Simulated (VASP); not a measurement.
Calculation: PBE GGA, VASP's PBE PAW potentials (set 64) (plane waves; VASP 6.6.1).

VASP ran on this input.

**KPOINTS**
```
Automatic mesh
0
Gamma
7 7 7
0 0 0
```

### POSCAR
```
Na2S
1.0
  0.0000000000   2.7635135895   2.7635135895
  2.7635135895   0.0000000000   2.7635135895
  2.7635135895   2.7635135895   0.0000000000
Na S
2 1
Direct
  0.2500000000   0.2500000000   0.2500000000
  0.7500000000   0.7500000000   0.7500000000
  0.0000000000   1.0000000000   1.0000000000
```

### INCAR
```
LREAL=.FALSE.   ! projection in real space or not
ISMEAR=0
ISIF=3
LCHARG=.FALSE.
LWAVE=.FALSE.
ALGO=Normal   ! blocked Davidson
NELM=100   ! most electronic steps
PSTRESS=450   ! kbar
EDIFF=1E-6
SIGMA=0.05   ! width (eV)
ENCUT=500
SYSTEM=Na2S
LASPH=.TRUE.   ! aspherical one-centre terms
NSW=40   ! most ionic steps
PREC=Accurate
GGA=PE
EDIFFG=-0.02
IBRION=2
```

POTCAR, in this order: Na_pv S (PBE.64 set). Program: vasp_std.

The run wrote:

**OSZICAR**
```
       N       E                     dE             d eps       ncg     rms          rms(c)
DAV:   1     0.154420561703E+03    0.15442E+03   -0.10912E+04   560   0.167E+03
DAV:   2     0.147537379571E+01   -0.15295E+03   -0.15067E+03   596   0.404E+02
DAV:   3    -0.833940701319E+01   -0.98148E+01   -0.97902E+01   722   0.996E+01
DAV:   4    -0.847669612018E+01   -0.13729E+00   -0.13725E+00   692   0.129E+01
DAV:   5    -0.847980904502E+01   -0.31129E-02   -0.31128E-02   712   0.180E+00    0.500E+00
DAV:   6    -0.755164166666E+01    0.92817E+00   -0.16652E+00   790   0.974E+00    0.472E+00
DAV:   7    -0.743737046038E+01    0.11427E+00   -0.43201E-01   668   0.465E+00    0.306E+00
DAV:   8    -0.744102805467E+01   -0.36576E-02   -0.18912E-02   656   0.188E+00    0.191E-01
DAV:   9    -0.744126939088E+01   -0.24134E-03   -0.18840E-03   764   0.771E-01    0.147E-01
DAV:  10    -0.744149183479E+01   -0.22244E-03   -0.29654E-04   620   0.199E-01    0.653E-02
DAV:  11    -0.744152813544E+01   -0.36301E-04   -0.77292E-05   620   0.141E-01    0.394E-02
DAV:  12    -0.744153039111E+01   -0.22557E-05   -0.14619E-05   710   0.243E-02    0.237E-02
DAV:  13    -0.744153009865E+01    0.29246E-06   -0.44160E-07   466   0.455E-03
   1 F= 0.44138843E+01 E0= 0.44138843E+01  d E =0.441388E+01
```

### OUTCAR
```
------------------------ aborting loop because EDIFF is reached ----------------------------------------
  FORCE on cell =-STRESS in cart. coord.  units (eV):
  Direction    XX          YY          ZZ          XY          YZ          ZX
  --------------------------------------------------------------------------------------
  Total       11.8261122     11.8261122     11.8261122      0.0000000      0.0000000      0.0000000
  in kB      448.8877651    448.8877651    448.8877651      0.0000000      0.0000000      0.0000000
  external PRESSURE =      -1.1122349 kB  Pullay stress =     450.0000000 kB
  volume of cell :       42.21
      direct lattice vectors                 reciprocal lattice vectors
     0.000000000  2.763513590  2.763513590    -0.180929090  0.180929090  0.180929090
     2.763513590  0.000000000  2.763513590     0.180929090 -0.180929090  0.180929090
     2.763513590  2.763513590  0.000000000     0.180929090  0.180929090 -0.180929090
 POSITION                                       TOTAL-FORCE (eV/Angst)
 -----------------------------------------------------------------------------------
      1.38176      1.38176      1.38176        -0.000000     -0.000000     -0.000000
      4.14527      4.14527      4.14527         0.000000      0.000000      0.000000
      0.00000      0.00000      0.00000         0.000000     -0.000000     -0.000000
 -----------------------------------------------------------------------------------
    total drift:                               -0.000000     -0.000000      0.000000
  FREE ENERGIE OF THE ION-ELECTRON SYSTEM (eV)
  ---------------------------------------------------
  free  energy   TOTEN  =        -7.4415300987 eV

  energy  without entropy=       -7.4415300987  energy(sigma->0) =       -7.44153010
  enthalpy is  TOTEN    =         4.4138843445 eV   P V=       11.8554144432

 reached required accuracy - stopping structural energy minimisation
```
(Selected blocks of OUTCAR.)

The compound is Na2S in the antifluorite structure. It was relaxed first under an external pressure of 45 GPa.
